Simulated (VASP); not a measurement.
Level of theory: PBE GGA, VASP's PBE PAW potentials (set 64) (plane waves; VASP 6.6.1).

VASP input:

INCAR:
```
# general
SYSTEM   =  GaIn31P32
PREC     =  Normal
ENCUT    =  400   # plane-wave cut-off (eV)
LREAL    =  Auto   # projection in real space or not
LASPH    =  .TRUE.   # aspherical one-centre terms
ISYM     =  0
NELECT   =  257.0

# electronic loop
EDIFF    =  1E-5   # SCF stop (eV)
NELM     =  100
NELMIN   =  4
ALGO     =  Fast
LMAXMIX  =  4

# smearing
ISMEAR   =  0
SIGMA    =  0.05

# functional
GGA      =  PE

# spin
ISPIN    =  2   # spin-polarised
MAGMOM   =  64*0.0156
NUPDOWN  =  1

# ions
IBRION   =  2
NSW      =  60   # most ionic steps
ISIF     =  2
EDIFFG   =  -0.03   # ionic stop

# output
LWAVE    =  .TRUE.
LCHARG   =  .FALSE.
LORBIT   =  10
```

### KPOINTS
```
K-points
0
gamma
1 1 1
0 0 0
```

File POSCAR:
```
GaIn31P32
1.0
 11.9995217336   0.0000000000   0.0000000000
  0.0000000000  11.9995217336   0.0000000000
  0.0000000000   0.0000000000  11.9995217336
In P Ga
31 32 1
Cart
  5.9997608668   0.0000000000   0.0000000000
  8.9996413002   2.9998804334   0.0000000000
  8.9996413002   0.0000000000   2.9998804334
  0.0000000000   0.0000000000   0.0000000000
  2.9998804334   2.9998804334   0.0000000000
  5.9997608668   5.9997608668   0.0000000000
  8.9996413002   8.9996413002   0.0000000000
  2.9998804334   0.0000000000   2.9998804334
  5.9997608668   2.9998804334   2.9998804334
  8.9996413002   5.9997608668   2.9998804334
  5.9997608668   0.0000000000   5.9997608668
  8.9996413002   2.9998804334   5.9997608668
  8.9996413002   0.0000000000   8.9996413002
  0.0000000000   5.9997608668   0.0000000000
  2.9998804334   8.9996413002   0.0000000000
  0.0000000000   2.9998804334   2.9998804334
  2.9998804334   5.9997608668   2.9998804334
  5.9997608668   8.9996413002   2.9998804334
  0.0000000000   0.0000000000   5.9997608668
  2.9998804334   2.9998804334   5.9997608668
  8.9996413002   8.9996413002   5.9997608668
  2.9998804334   0.0000000000   8.9996413002
  5.9997608668   2.9998804334   8.9996413002
  8.9996413002   5.9997608668   8.9996413002
  0.0000000000   8.9996413002   2.9998804334
  0.0000000000   5.9997608668   5.9997608668
  2.9998804334   8.9996413002   5.9997608668
  0.0000000000   2.9998804334   8.9996413002
  2.9998804334   5.9997608668   8.9996413002
  5.9997608668   8.9996413002   8.9996413002
  0.0000000000   8.9996413002   8.9996413002
  7.4997010835   1.4999402167   1.4999402167
 10.4995815169   4.4998206501   1.4999402167
 10.4995815169   1.4999402167   4.4998206501
  1.4999402167   1.4999402167   1.4999402167
  4.4998206501   4.4998206501   1.4999402167
  7.4997010835   7.4997010835   1.4999402167
 10.4995815169  10.4995815169   1.4999402167
  4.4998206501   1.4999402167   4.4998206501
  7.5044648936   4.5475787466   4.5404270316
 10.4995815169   7.4997010835   4.4998206501
  7.4997010835   1.4999402167   7.4997010835
 10.4995815169   4.4998206501   7.4997010835
 10.4995815169   1.4999402167  10.4995815169
  1.4999402167   7.4997010835   1.4999402167
  4.4998206501  10.4995815169   1.4999402167
  1.4999402167   4.4998206501   4.4998206501
  4.5106322192   7.5192123058   4.5039484856
  7.4997010835  10.4995815169   4.4998206501
  1.4999402167   1.4999402167   7.4997010835
  4.5122281556   4.5476987418   7.5166324087
  7.4753780529   7.4578467517   7.5174723752
 10.4995815169  10.4995815169   7.4997010835
  4.4998206501   1.4999402167  10.4995815169
  7.4997010835   4.4998206501  10.4995815169
 10.4995815169   7.4997010835  10.4995815169
  1.4999402167  10.4995815169   4.4998206501
  1.4999402167   7.4997010835   7.4997010835
  4.4998206501  10.4995815169   7.4997010835
  1.4999402167   4.4998206501  10.4995815169
  4.4998206501   7.4997010835  10.4995815169
  7.4997010835  10.4995815169  10.4995815169
  1.4999402167  10.4995815169  10.4995815169
  5.9943250835   5.9715979893   6.0391792957
```

POTCAR, in this order: In P Ga (PBE.64 set). Program: vasp_gam.

The run wrote:

**OSZICAR**
```
...
DAV:   4    -0.274315039470E+03   -0.63373E+01   -0.62913E+01   744   0.147E+01
DAV:   5    -0.274536573100E+03   -0.22153E+00   -0.22099E+00   856   0.273E+00    0.306E+01
RMM:   6    -0.261333580782E+03    0.13203E+02   -0.26098E+01   644   0.650E+00    0.178E+01
RMM:   7    -0.260547311331E+03    0.78627E+00   -0.29957E+01   644   0.670E+00    0.623E+00
RMM:   8    -0.260019955652E+03    0.52736E+00   -0.30628E+00   644   0.309E+00    0.377E+00
RMM:   9    -0.260079796676E+03   -0.59841E-01   -0.93882E-01   644   0.160E+00    0.118E+00
RMM:  10    -0.260050859082E+03    0.28938E-01   -0.24668E-01   650   0.823E-01    0.682E-01
RMM:  11    -0.260057053909E+03   -0.61948E-02   -0.44023E-02   676   0.385E-01    0.315E-01
RMM:  12    -0.260056762448E+03    0.29146E-03   -0.13303E-02   650   0.206E-01    0.192E-01
RMM:  13    -0.260057086801E+03   -0.32435E-03   -0.28387E-03   660   0.101E-01    0.193E-01
RMM:  14    -0.260057123042E+03   -0.36241E-04   -0.73446E-04   753   0.454E-02    0.303E-01
RMM:  15    -0.260057047287E+03    0.75754E-04   -0.12317E-03   644   0.532E-02    0.291E-02
RMM:  16    -0.260057096231E+03   -0.48944E-04   -0.26016E-04   669   0.258E-02    0.333E-02
RMM:  17    -0.260057099474E+03   -0.32422E-05   -0.41968E-05   486   0.106E-02
   1 F= -.26005710E+03 E0= -.26005710E+03  d E =-.260057E+03  mag=     1.0000
       N       E                     dE             d eps       ncg     rms          rms(c)
DAV:   1    -0.260170973376E+03   -0.11388E+00   -0.41431E+00   727   0.327E+00    0.106E+00
RMM:   2    -0.260192258279E+03   -0.21285E-01   -0.24748E-01   644   0.957E-01    0.244E-01
RMM:   3    -0.260195729161E+03   -0.34709E-02   -0.42563E-02   651   0.437E-01    0.204E-01
RMM:   4    -0.260196082752E+03   -0.35359E-03   -0.83234E-03   729   0.195E-01    0.174E-01
RMM:   5    -0.260195957463E+03    0.12529E-03   -0.20761E-03   645   0.859E-02    0.465E-02
RMM:   6    -0.260196020689E+03   -0.63226E-04   -0.60889E-04   686   0.447E-02    0.301E-02
RMM:   7    -0.260195995067E+03    0.25622E-04   -0.14207E-04   598   0.200E-02    0.197E-02
RMM:   8    -0.260195999754E+03   -0.46873E-05   -0.96931E-05   572   0.142E-02
   2 F= -.26019600E+03 E0= -.26019600E+03  d E =-.138900E+00  mag=     1.0000
       N       E                     dE             d eps       ncg     rms          rms(c)
DAV:   1    -0.260232287296E+03   -0.36292E-01   -0.66781E+00   676   0.409E+00    0.145E+00
RMM:   2    -0.260266092881E+03   -0.33806E-01   -0.39523E-01   644   0.121E+00    0.320E-01
RMM:   3    -0.260271390929E+03   -0.52980E-02   -0.67656E-02   651   0.551E-01    0.276E-01
RMM:   4    -0.260271856971E+03   -0.46604E-03   -0.12787E-02   710   0.245E-01    0.224E-01
RMM:   5    -0.260271732006E+03    0.12496E-03   -0.33361E-03   645   0.110E-01    0.610E-02
RMM:   6    -0.260271811406E+03   -0.79400E-04   -0.89656E-04   714   0.559E-02    0.320E-02
RMM:   7    -0.260271783228E+03    0.28178E-04   -0.17247E-04   613   0.227E-02    0.260E-02
RMM:   8    -0.260271787087E+03   -0.38590E-05   -0.89537E-05   573   0.145E-02
   3 F= -.26027179E+03 E0= -.26027179E+03  d E =-.214688E+00  mag=     1.0000
       N       E                     dE             d eps       ncg     rms          rms(c)
DAV:   1    -0.260272215733E+03   -0.43251E-03   -0.14472E-01   760   0.594E-01    0.200E-01
RMM:   2    -0.260272921172E+03   -0.70544E-03   -0.83571E-03   644   0.175E-01    0.490E-02
RMM:   3    -0.260273032065E+03   -0.11089E-03   -0.14493E-03   651   0.801E-02    0.336E-02
RMM:   4    -0.260273042622E+03   -0.10557E-04   -0.26940E-04   655   0.356E-02    0.268E-02
RMM:   5    -0.260273041097E+03    0.15250E-05   -0.66945E-05   544   0.161E-02
   4 F= -.26027304E+03 E0= -.26027304E+03  d E =-.215942E+00  mag=     1.0000
       N       E                     dE             d eps       ncg     rms          rms(c)
DAV:   1    -0.260306476740E+03   -0.33434E-01   -0.12392E+00   708   0.187E+00    0.660E-01
RMM:   2    -0.260313169748E+03   -0.66930E-02   -0.91726E-02   645   0.596E-01    0.163E-01
RMM:   3    -0.260314751949E+03   -0.15822E-02   -0.20223E-02   693   0.278E-01    0.146E-01
RMM:   4    -0.260314579049E+03    0.17290E-03   -0.23715E-03   650   0.112E-01    0.813E-02
RMM:   5    -0.260314582967E+03   -0.39177E-05   -0.11746E-03   646   0.643E-02    0.300E-02
RMM:   6    -0.260314573946E+03    0.90210E-05   -0.20787E-04   676   0.304E-02    0.239E-02
RMM:   7    -0.260314567835E+03    0.61108E-05   -0.12626E-04   611   0.172E-02    0.115E-02
RMM:   8    -0.260314569435E+03   -0.15991E-05   -0.21735E-05   410   0.888E-03
   5 F= -.26031457E+03 E0= -.26031457E+03  d E =-.415283E-01  mag=     1.0000
       N       E                     dE             d eps       ncg     rms          rms(c)
DAV:   1    -0.260318089884E+03   -0.35220E-02   -0.88681E-01   692   0.158E+00    0.560E-01
RMM:   2    -0.260322921191E+03   -0.48313E-02   -0.65878E-02   645   0.502E-01    0.140E-01
RMM:   3    -0.260324035522E+03   -0.11143E-02   -0.14348E-02   689   0.234E-01    0.121E-01
RMM:   4    -0.260323920144E+03    0.11538E-03   -0.17432E-03   649   0.954E-02    0.675E-02
RMM:   5    -0.260323924748E+03   -0.46040E-05   -0.78576E-04   646   0.536E-02    0.247E-02
RMM:   6    -0.260323921639E+03    0.31084E-05   -0.15407E-04   670   0.253E-02    0.202E-02
RMM:   7    -0.260323920801E+03    0.83785E-06   -0.87624E-05   582   0.142E-02
   6 F= -.26032392E+03 E0= -.26032392E+03  d E =-.508797E-01  mag=     1.0000
       N       E                     dE             d eps       ncg     rms          rms(c)
DAV:   1    -0.260323994770E+03   -0.73131E-04   -0.18005E-02   776   0.226E-01    0.769E-02
RMM:   2    -0.260324096071E+03   -0.10130E-03   -0.13865E-03   645   0.724E-02    0.198E-02
RMM:   3    -0.260324117815E+03   -0.21743E-04   -0.28878E-04   682   0.334E-02    0.166E-02
RMM:   4    -0.260324115170E+03    0.26452E-05   -0.35670E-05   443   0.135E-02
   7 F= -.26032412E+03 E0= -.26032411E+03  d E =-.510741E-01  mag=     1.0000
       N       E                     dE             d eps       ncg     rms          rms(c)
DAV:   1    -0.260331712482E+03   -0.75947E-02   -0.49491E-01   702   0.122E+00    0.432E-01
RMM:   2    -0.260334672725E+03   -0.29602E-02   -0.35904E-02   644   0.391E-01    0.965E-02
RMM:   3    -0.260335250914E+03   -0.57819E-03   -0.67148E-03   665   0.183E-01    0.848E-02
RMM:   4    -0.260335227916E+03    0.22998E-04   -0.98185E-04   657   0.787E-02    0.532E-02
RMM:   5    -0.260335224004E+03    0.39118E-05   -0.40946E-04   648   0.408E-02    0.150E-02
RMM:   6    -0.260335224748E+03   -0.74433E-06   -0.80613E-05   615   0.194E-02
   8 F= -.26033522E+03 E0= -.26033522E+03  d E =-.111096E-01  mag=     1.0000
       N       E                     dE             d eps       ncg     rms          rms(c)
DAV:   1    -0.260335773143E+03   -0.54914E-03   -0.11086E-01   735   0.578E-01    0.202E-01
RMM:   2    -0.260336455822E+03   -0.68268E-03   -0.81990E-03   644   0.187E-01    0.463E-02
RMM:   3    -0.260336589713E+03   -0.13389E-03   -0.15450E-03   667   0.872E-02    0.445E-02
RMM:   4    -0.260336583435E+03    0.62774E-05   -0.22417E-04   660   0.374E-02    0.268E-02
RMM:   5    -0.260336583717E+03   -0.28146E-06   -0.99492E-05   639   0.197E-02
   9 F= -.26033658E+03 E0= -.26033658E+03  d E =-.124685E-01  mag=     1.0000
       N       E                     dE             d eps       ncg     rms          rms(c)
DAV:   1    -0.260337837897E+03   -0.12545E-02   -0.97925E-02   710   0.547E-01    0.197E-01
RMM:   2    -0.260338443728E+03   -0.60583E-03   -0.74674E-03   645   0.179E-01    0.445E-02
RMM:   3    -0.260338581814E+03   -0.13809E-03   -0.15573E-03   686   0.841E-02    0.426E-02
RMM:   4    -0.260338575786E+03    0.60282E-05   -0.19446E-04   658   0.347E-02    0.274E-02
RMM:   5    -0.260338573502E+03    0.22842E-05   -0.12093E-04   643   0.204E-02    0.919E-03
RMM:   6    -0.260338572707E+03    0.79508E-06   -0.17050E-05   394   0.971E-03
  10 F= -.26033857E+03 E0= -.26033857E+03  d E =-.198899E-02  mag=     1.0000
```

**OUTCAR**
```
------------------------ aborting loop because EDIFF is reached ----------------------------------------
  FORCE on cell =-STRESS in cart. coord.  units (eV):
  Direction    XX          YY          ZZ          XY          YZ          ZX
  --------------------------------------------------------------------------------------
  Total       10.3024575     10.3851663     10.3711845     -0.0178921      0.0061919      0.0099360
  in kB        9.5534361      9.6301318      9.6171664     -0.0165912      0.0057417      0.0092137
  external PRESSURE =       9.6002448 kB  Pullay stress =       0.0000000 kB
  volume of cell :     1727.79
      direct lattice vectors                 reciprocal lattice vectors
    11.999521734  0.000000000  0.000000000     0.083336655  0.000000000  0.000000000
     0.000000000 11.999521734  0.000000000     0.000000000  0.083336655  0.000000000
     0.000000000  0.000000000 11.999521734     0.000000000  0.000000000  0.083336655
  FREE ENERGIE OF THE ION-ELECTRON SYSTEM (eV)
  ---------------------------------------------------
  free  energy   TOTEN  =      -260.3385727068 eV

  energy  without entropy=     -260.3385721483  energy(sigma->0) =     -260.33857243

 total charge

# of ion       s       p       d       tot
------------------------------------------
    1        1.174   1.338   0.211   2.722
    2        1.174   1.366   0.217   2.756
    3        1.173   1.364   0.216   2.754
    4        1.173   1.370   0.218   2.761
    5        1.173   1.365   0.216   2.754
    6        1.172   1.368   0.217   2.757
    7        1.174   1.365   0.217   2.755
    8        1.173   1.364   0.216   2.754
    9        1.173   1.354   0.213   2.740
   10        1.172   1.351   0.212   2.736
   11        1.172   1.368   0.217   2.757
   12        1.172   1.352   0.212   2.736
   13        1.174   1.366   0.217   2.756
   14        1.174   1.337   0.211   2.721
   15        1.174   1.365   0.217   2.755
   16        1.173   1.364   0.216   2.754
   17        1.173   1.354   0.213   2.739
   18        1.172   1.351   0.212   2.736
   19        1.174   1.338   0.211   2.722
   20        1.173   1.353   0.213   2.739
   21        1.173   1.353   0.213   2.739
   22        1.174   1.366   0.217   2.756
   23        1.173   1.352   0.212   2.737
   24        1.172   1.351   0.212   2.735
   25        1.173   1.364   0.216   2.754
   26        1.172   1.368   0.217   2.757
   27        1.173   1.353   0.213   2.738
   28        1.174   1.365   0.217   2.756
   29        1.172   1.351   0.212   2.735
   30        1.172   1.351   0.212   2.736
   31        1.174   1.366   0.217   2.756
   32        1.035   1.473   0.000   2.508
   33        1.035   1.473   0.000   2.508
   34        1.035   1.473   0.000   2.508
   35        1.034   1.477   0.000   2.511
   36        1.033   1.478   0.000   2.511
   37        1.033   1.477   0.000   2.511
   38        1.034   1.477   0.000   2.511
   39        1.033   1.478   0.000   2.511
   40        1.034   1.467   0.000   2.502
   41        1.033   1.477   0.000   2.511
   42        1.033   1.477   0.000   2.511
   43        1.033   1.477   0.000   2.510
   44        1.034   1.477   0.000   2.511
   45        1.035   1.473   0.000   2.508
   46        1.035   1.473   0.000   2.508
   47        1.033   1.478   0.000   2.511
   48        1.034   1.467   0.000   2.502
   49        1.033   1.477   0.000   2.511
   50        1.035   1.473   0.000   2.508
   51        1.034   1.467   0.000   2.502
   52        1.034   1.468   0.000   2.502
   53        1.035   1.473   0.000   2.508
   54        1.035   1.473   0.000   2.508
   55        1.033   1.477   0.000   2.511
   56        1.035   1.473   0.000   2.508
   57        1.035   1.472   0.000   2.508
   58        1.033   1.477   0.000   2.511
   59        1.033   1.477   0.000   2.511
   60        1.035   1.472   0.000   2.507
   61        1.033   1.477   0.000   2.510
   62        1.035   1.473   0.000   2.508
   63        1.034   1.478   0.000   2.511
   64        1.055   1.098   0.140   2.292
--------------------------------------------------
tot         70.510  90.371   6.790 167.670

 magnetization (x)

# of ion       s       p       d       tot
------------------------------------------
    1        0.017   0.000  -0.000   0.017
    2        0.013   0.000  -0.000   0.013
    3        0.013   0.000  -0.000   0.013
    4        0.012   0.000  -0.000   0.011
    5        0.013   0.000  -0.000   0.013
    6        0.011   0.000  -0.000   0.011
    7        0.013   0.000  -0.000   0.013
    8        0.013   0.000  -0.000   0.013
    9        0.013   0.000  -0.000   0.014
   10        0.013   0.000  -0.000   0.014
   11        0.011   0.000  -0.000   0.011
   12        0.013   0.000  -0.000   0.014
   13        0.013   0.000  -0.000   0.013
   14        0.017   0.000  -0.000   0.017
   15        0.013   0.000  -0.000   0.013
   16        0.013   0.000  -0.000   0.013
   17        0.014   0.000  -0.000   0.014
...
```
(Selected blocks of OUTCAR.)

### CONTCAR
```
GaIn31P32
   1.00000000000000
    11.9995217336000000    0.0000000000000000    0.0000000000000000
     0.0000000000000000   11.9995217336000000    0.0000000000000000
     0.0000000000000000    0.0000000000000000   11.9995217336000000
  In              P               Ga
    31    32     1
Direct
     0.4999991513695948    0.0003278392626875    0.0000827326133981
     0.7500096110706881    0.2497491901093082    0.0003992941057900
     0.7499308322715140    0.9999426945739454    0.2502023730230349
     0.9999830594261020    0.9999729690666036    0.9999606449384307
     0.2503238053910607    0.2501644123832278    0.0003127354931779
     0.4999159401812689    0.4998163077647737    0.0002302925890435
     0.7499198465619558    0.7499952840803784    0.9999078654897833
     0.2502422356399455    0.0002958904597789    0.2502525249937936
     0.5006002863987629    0.2525372102410491    0.2525732668469577
     0.7478344236280798    0.4997977605017290    0.2523896284390083
     0.4999424172177591    0.0000313001159884    0.4999471823649760
     0.7478406664408275    0.2522834390618620    0.4997154431515231
     0.7499136267986628    0.9999012776450521    0.7499498394162657
     0.9998756630474687    0.4999204412244361    0.0003049416908149
     0.2498047097690228    0.7501789158209790    0.0003833819769625
     0.0001604747353847    0.2502118131449059    0.2501849083069143
     0.2523999786713386    0.5005968456349448    0.2523821377785660
     0.4997184333780311    0.7478935440290088    0.2521592773560940
     0.9997714094772748    0.0001053804466513    0.5000352860905191
     0.2522313393828699    0.2523593974064928    0.5005976163055497
     0.7475868960571290    0.7475298581186637    0.5007854074565391
     0.2500212332222257    0.0000467423186461    0.7499804517126145
     0.4996487159822845    0.2521795298622572    0.7479061773851804
     0.7479759072829156    0.5001385207161427    0.7481356411219626
     0.0000364297536120    0.7500505500422202    0.2501081919419772
     0.0000480127266155    0.4999523517482306    0.4998295593321392
     0.2521267832536037    0.7479185423619784    0.4995836019611003
     0.0002478957257040    0.2498486437881754    0.7500255526847215
     0.2518674396189732    0.5000058243664628    0.7481970346199686
     0.5003028142406558    0.7478735293566784    0.7480249768662424
     0.9997985818047823    0.7501547026017943    0.7498613404844484
     0.6246196580891522    0.1260489690475396    0.1263359498912826
     0.8738613911721137    0.3752792891152803    0.1262781569766813
     0.8738928237608811    0.1261928849670995    0.3752832401749427
     0.1249977270960098    0.1250047434177337    0.1250028416598484
     0.3751619805216439    0.3750854020294168    0.1256735719960877
     0.6249532585482266    0.6249386983198238    0.1252002173347480
     0.8749918527663124    0.8750461314576956    0.1249611654645178
     0.3752133548751879    0.1256270397876721    0.3752292238407624
     0.6176610072573187    0.3826340193182272    0.3827076808525525
     0.8747237954593325    0.6251820065124880    0.3753166988524982
     0.6249007475056803    0.1252113220285575    0.6249332560549939
     0.8750320804157909    0.3749789492346869    0.6250711705069109
     0.8750081705129480    0.1249226051438323    0.8750297883013280
     0.1260003291400710    0.6246575086993504    0.1261894688869050
     0.3753323205595679    0.8741349515505933    0.1261672381644920
     0.1255681579045799    0.3751515680676659    0.3750986079673974
     0.3823631996347188    0.6179622386141955    0.3823815430838883
     0.6250971617943221    0.8746369252482291    0.3753832940209725
     0.1260761691616561    0.1259462145583982    0.6246773150236791
     0.3819753693218254    0.3823891527173113    0.6182632743201190
     0.6176911501871142    0.6175306168556742    0.6183212581901257
     0.8738303559307523    0.8740354929393936    0.6246970552383511
     0.3752220077906120    0.1261114263597251    0.8739699379904337
     0.6250005610688900    0.3747579374073071    0.8751628328417268
     0.8740661811500543    0.6247672026650207    0.8740444247847735
     0.1260572576783066    0.8741351917335989    0.3753011588440197
     0.1250383360745344    0.6251427184341039    0.6247964130119104
     0.3750441499952909    0.8748286770552692    0.6249916152901135
     0.1260237528588702    0.3752145576572453    0.8741784911540537
     0.3749446630590553    0.6251216109035603    0.8752735102275463
     0.6246634669526123    0.8741015127193832    0.8740442840825278
     0.1249333382412048    0.8750520187869449    0.8750017077392517
     0.4998276029892460    0.5001507083919271    0.5005292986930501
```

The cell is charged, with a uniform compensating background. The supercell is sampled at Γ alone, which is coarse: total energies, pressure and levels can be off, energies of defects by several tenths of an eV.

The cell is a supercell with a defect, built from InP (zinc blende): Ga_In, charge -1. Ga has as many valence electrons as In, so the extra electron sits in the conduction band, its spin spread over the whole cell: this isn't a charge state localised at the defect.
